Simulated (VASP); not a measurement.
Here is the system:

```
Cd
1.0
    1.43299    -2.48202     0.00000
    1.43299     2.48202     0.00000
    0.00000     0.00000     5.31790
Cd
2
Cartesian
  1.43299   0.82734   1.32948
  1.43299  -0.82734   3.98843
```

All values below come from LDA (Ceperley-Alder, Perdew-Zunger), VASP's LDA PAW potentials (set 64) (plane waves; VASP). Numerical set-up: 520 eV cut-off, 14×14×7 Γ-centred mesh, first-order Methfessel-Paxton smearing of 0.10 eV, potentials Cd.

### Question
The ions and cell shape at fixed volume are relaxed. Predict the relaxed structure.

### Answer

```
Cd
1.0
    1.46143    -2.53128     0.00000
    1.46143     2.53128     0.00000
    0.00000     0.00000     5.11295
Cd
2
Direct
  0.33333   0.66667   0.25000
  0.66667   0.33333   0.75000
```
Space group P6_3/mmc (194), at a tolerance of 0.03 Å.

### Question
How much energy does the relaxation gain?

### Answer
The energy (σ→0) changes by -8.8 meV/atom, in 7 ionic steps.

The compound is Cd in the hcp structure. This cell is one point of a volume scan, at 0.94 of the reference volume. Symmetry was kept, so distortions that lower it aren't found.
